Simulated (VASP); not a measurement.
Computed with RPBE GGA, VASP's PBE PAW potentials (set 64) (plane waves; VASP).

The input files of a VASP run:

**INCAR**
```
SYSTEM  =  Sr
PREC  =  Accurate; ENCUT  =  520; LREAL  =  .False.
LASPH  =  .True.; ICHARG  =  11
EDIFF  =  1E-7; NELM  =  100; ALGO  =  Normal
LMAXMIX  =  4
ISMEAR  =  0; SIGMA  =  0.05
GGA  =  RP
LWAVE  =  .False.; LCHARG  =  .False.; LORBIT  =  11
```

### KPOINTS
```
k-points along high-symmetry lines
15
Line-mode
Reciprocal
  0.000000   0.000000   0.000000 ! GAMMA
  0.500000   0.000000   0.500000 ! X

  0.500000   0.000000   0.500000 ! X
  0.625000   0.250000   0.625000 ! U

  0.375000   0.375000   0.750000 ! K
  0.000000   0.000000   0.000000 ! GAMMA

  0.000000   0.000000   0.000000 ! GAMMA
  0.500000   0.500000   0.500000 ! L

  0.500000   0.500000   0.500000 ! L
  0.500000   0.250000   0.750000 ! W

  0.500000   0.250000   0.750000 ! W
  0.500000   0.000000   0.500000 ! X
```

POSCAR:
```
Sr
1.0
  0.0000000000   3.0732727504   3.0732727504
  3.0732727504   0.0000000000   3.0732727504
  3.0732727504   3.0732727504   0.0000000000
Sr
1
Cart
  0.0000000000   0.0000000000   0.0000000000
```

POTCAR, in this order: Sr_sv (PBE.64 set). Program: vasp_std. Read from the step before: CHGCAR.

Output of the run:

OSZICAR:
```
       N       E                     dE             d eps       ncg     rms          rms(c)
DAV:   1     0.383965318669E+02    0.38397E+02   -0.48453E+03  1620   0.947E+02
DAV:   2     0.304586016790E-01   -0.38366E+02   -0.38078E+02  1796   0.165E+02
DAV:   3    -0.156378337058E+01   -0.15942E+01   -0.15822E+01  2499   0.279E+01
DAV:   4    -0.162225985089E+01   -0.58476E-01   -0.58436E-01  2382   0.461E+00
DAV:   5    -0.162297331996E+01   -0.71347E-03   -0.71330E-03  2615   0.354E-01
DAV:   6    -0.162297649933E+01   -0.31794E-05   -0.31794E-05  2297   0.220E-02
DAV:   7    -0.162297655527E+01   -0.55942E-07   -0.55727E-07  2622   0.204E-03
   1 F= -.16229766E+01 E0= -.16208744E+01  d E =-.420434E-02
```

### OUTCAR
```
 val. band max:        1.4963105417   @ k =   0.5000   0.1964   0.6964

 cond. band min:       1.5074905430   @ k =   0.5000   0.3393   0.6607



 k-point     1 :       0.0000    0.0000    0.0000
  band No.  band energies     occupation
      1     -35.2608      2.00000
      2     -17.1618      2.00000
      3     -17.1618      2.00000
      4     -17.1618      2.00000
      5      -2.0339      2.00000
      6       3.8395      0.00000
      7       3.8395      0.00000
      8       3.8395      0.00000
      9       5.2218      0.00000

 k-point     2 :       0.0357    0.0000    0.0357
  band No.  band energies     occupation
      1     -35.2606      2.00000
      2     -17.1638      2.00000
      3     -17.1625      2.00000
      4     -17.1625      2.00000
      5      -2.0079      2.00000
      6       3.7978      0.00000
      7       3.8516      0.00000
      8       3.8516      0.00000
      9       5.1894      0.00000

 k-point     3 :       0.0714    0.0000    0.0714
  band No.  band energies     occupation
      1     -35.2601      2.00000
      2     -17.1696      2.00000
      3     -17.1646      2.00000
      4     -17.1646      2.00000
      5      -1.9303      2.00000
      6       3.6807      0.00000
      7       3.8879      0.00000
      8       3.8879      0.00000
      9       5.0382      0.00000

 k-point     4 :       0.1071    0.0000    0.1071
  band No.  band energies     occupation
      1     -35.2593      2.00000
      2     -17.1789      2.00000
      3     -17.1681      2.00000
      4     -17.1681      2.00000
      5      -1.8024      2.00000
      6       3.5085      0.00000
      7       3.9491      0.00000
      8       3.9491      0.00000
      9       4.8289      0.00000

 k-point     5 :       0.1429    0.0000    0.1429
  band No.  band energies     occupation
      1     -35.2581      2.00000
      2     -17.1911      2.00000
      3     -17.1727      2.00000
      4     -17.1727      2.00000
...
```

The density is held fixed in this step, so its total energy and stress have no physical meaning.

The crystal is Sr in the fcc structure. It was relaxed first. It is a metal here: the "val. band max" and "cond. band min" are only the highest filled and lowest empty levels at the sampled k-points, and the small spacing between them is no band gap.
